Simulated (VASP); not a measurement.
# LuP in VASP 6.6.1, single-point calculation

INCAR

```
LREAL = .FALSE.
ENCUT = 520
NBANDS = 14
PREC = Accurate
NSW = 0
METAGGA = R2SCAN
LASPH = .TRUE.
LCHARG = .FALSE.
ISIF = 2
LWAVE = .FALSE.
EDIFF = 1E-7
NELM = 120
ISMEAR = 0
ALGO = All
SIGMA = 0.01
IBRION = -1
NELECT = 13
```

KPOINTS

```
KPOINTS created by Atomic Simulation Environment
0
Gamma
8 8 8
0 0 0
```

POSCAR

```
Lu P
 1.0000000000000000
    -0.0065466628000000    3.0622015292000002    3.0622015292000002
     3.0622015292000002   -0.0065466628000000    3.0622015292000002
     3.0622015292000002    3.0622015292000002   -0.0065466628000000
 Lu  P
   1   1
Cartesian
 -0.0013152948313420 -0.0013152948313420 -0.0013152948313420
  1.5307793937313421  1.5307793937313421  1.5307793937313419
```

The recommended PBE PAW datasets give the neutral cell 14 valence electrons.

Command

```
mpirun -np 1 vasp_std
```

Problem. Predict the outcome of this run.

Solution. It converged. Results: pressure -14.5 GPa.

OSZICAR

```
N       E                     dE             d eps       ncg     rms           ort
DAV:   1    -0.295997989542E+01   -0.29600E+01   -0.61805E+03   910   0.111E+03
DAV:   2    -0.498075669974E+02   -0.46848E+02   -0.44709E+02   910   0.363E+02
DAV:   3    -0.517946947079E+02   -0.19871E+01   -0.19259E+01   910   0.487E+01
DAV:   4    -0.518162575293E+02   -0.21563E-01   -0.21524E-01   910   0.358E+00
DAV:   5    -0.518167185044E+02   -0.46098E-03   -0.46084E-03   910   0.489E-01
SDA:   6    -0.501754318507E+02    0.16413E+01   -0.46084E-03   910   0.213E+01   0.000E+00
CGA:   7    -0.502400269205E+02   -0.64595E-01   -0.64634E-01   910   0.990E+00  -0.254E-01
CGA:   8    -0.503876477407E+02   -0.14762E+00   -0.14670E+00   910   0.216E+01  -0.171E-01
CGA:   9    -0.504440278404E+02   -0.56380E-01   -0.56010E-01   910   0.104E+00  -0.178E-01
CGA:  10    -0.504500329846E+02   -0.60051E-02   -0.59100E-02   910   0.129E+00   0.223E-03
...
CGA:  27    -0.504775563882E+02   -0.22019E-05   -0.22017E-05   910   0.584E-05  -0.166E-07
CGA:  28    -0.504775576076E+02   -0.12194E-05   -0.12052E-05   910   0.554E-05   0.307E-06
CGA:  29    -0.504775589711E+02   -0.13634E-05   -0.12952E-05   910   0.514E-05   0.120E-05
CGA:  30    -0.504775600613E+02   -0.10902E-05   -0.10858E-05   910   0.225E-05   0.108E-05
CGA:  31    -0.504775605614E+02   -0.50009E-06   -0.49481E-06   910   0.128E-05   0.451E-06
SDA:  32    -0.504775609601E+02   -0.39874E-06   -0.36557E-06   910   0.104E-05   0.465E-06
CGA:  33    -0.504775611502E+02   -0.19005E-06   -0.18924E-06   910   0.381E-06   0.229E-06
SDA:  34    -0.504775613539E+02   -0.20375E-06   -0.16523E-06   910   0.367E-06   0.224E-06
SDA:  35    -0.504775614494E+02   -0.95442E-07   -0.13451E-06   910   0.658E-06  -0.235E-06
   1 F= -.50477561E+02 E0= -.50477426E+02  d E =-.270359E-03
```

The cell is charged and sits in a uniform background.

On sound settings r²SCAN gives a gap of 2.00 eV on its mesh and a pressure of -0.1 GPa for the intended cell.

Run time: the VASP run behind this (2 atoms in its input) needed 7.2 min (wall time) on one MPI rank of Intel Xeon Platinum 8488C. The host was shared with other jobs.
